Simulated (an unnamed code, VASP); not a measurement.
**One calculation of CsSi, two programs**

Contents of INCAR:

```
PREC     = Accurate       # precision mode
ENCUT    = 600            # plane-wave cutoff, eV
EDIFF    = 1E-7           # SCF threshold, eV
ISMEAR   = 0              # smearing method
SIGMA    = 0.1            # smearing width, eV
LREAL    = False          # projectors in reciprocal space
LASPH    = True           # aspherical terms in the spheres
NELM     = 100            # most SCF steps
ALGO     = Normal         # electronic algorithm
ISIF     = 3              # what is computed and relaxed
LWAVE    = False          # write WAVECAR
LCHARG   = False          # write CHGCAR
GGA      = PE             # functional
IBRION   = 2              # ionic algorithm
NSW      = 100            # ionic steps
EDIFFG   = -0.01          # ionic threshold
```

File KPOINTS:

```
Automatic mesh
0
Gamma
  18 18 10
```

The input POSCAR:

```
CsSi
1.0
    3.6162056506      0.0000000020      0.0000000000
   -1.8081028270      3.1317259577      0.0000000000
    0.0000000000      0.0000000000      6.1028085567
Cs Si
1 1
Direct
    0.0000000000      0.0000000000      0.0000000000
    0.3333333333      0.6666666667      0.5000000000
```

Input for the unnamed code:

```yaml
crystal:
  lattice:
    - [3.6162056506, 2.0e-09, 0.0]
    - [-1.808102827, 3.1317259577, 0.0]
    - [0.0, 0.0, 6.1028085567]
  atoms:
    - { symbol: Cs, position: [0.0, 0.0, 0.0] }
    - { symbol: Si, position: [0.3333333333, 0.6666666667, 0.5] }
basis:
  ecutwfc: 420
kpoints:
  mp_grid: { grid: [18, 18, 10] }
hamiltonian:
  xc: pbe
scf:
  occupations: { method: gaussian, width: 0.1 }
output:
  forces: true
  stress: true
  eigenvalues: true
  write_density: true
  write_potential: true
  elf: true
  volumetric_format: npy
relax:
  adjacent_minimum: "off"
  f_tol: 0.01
  max_steps: 80
  cell: { stress_tol: 0.05 }
```

Alike in both runs: task relaxation of cell and atoms; functional PBE; k mesh 18 × 18 × 10; occupations gaussian, width 0.1 eV; no spin polarisation.

|  | VASP | unnamed code |
| --- | --- | --- |
| version | VASP 6.6.1 | unnamed code |
| potentials or method | VASP PAW PBE potentials, release 64 (Cs_sv, Si), cutoff 600 eV | scalar-relativistic, plane waves, PAW |
| valence electrons in the cell | 13 | 13 |

The unnamed code gave:

| Quantity | Value |
| --- | --- |
| gap on the k mesh at the Fermi level, each at its own relaxed structure (eV) | none |
| relaxed volume (Å³/atom) | 34.70 |
| relaxed cell length with the largest relative difference (Å) | 3.618 |

What did VASP give for the same quantities?

gap on the k mesh at the Fermi level, each at its own relaxed structure (eV): none; relaxed volume (Å³/atom): 34.93; relaxed cell length with the largest relative difference (Å): 3.626.

A gap of «none» marks a metal or a gap that the smearing closes.

Spin-orbit coupling is off throughout.

Cost of the runs:

- unnamed code: 65 s of wall time on 1 thread of an Arm Neoverse V2, started by `dft run input.yaml --threads 1 --pin off --max-ram 2048MiB --backend cpu --events-out ev --progress --plain --runs-dir out`.

Each time is that of a single run on a host shared with other jobs, which can slow it. The unnamed code's time covers its whole relaxation, of 4 steps. The unnamed code was a development build. These times show the scale of the cost.
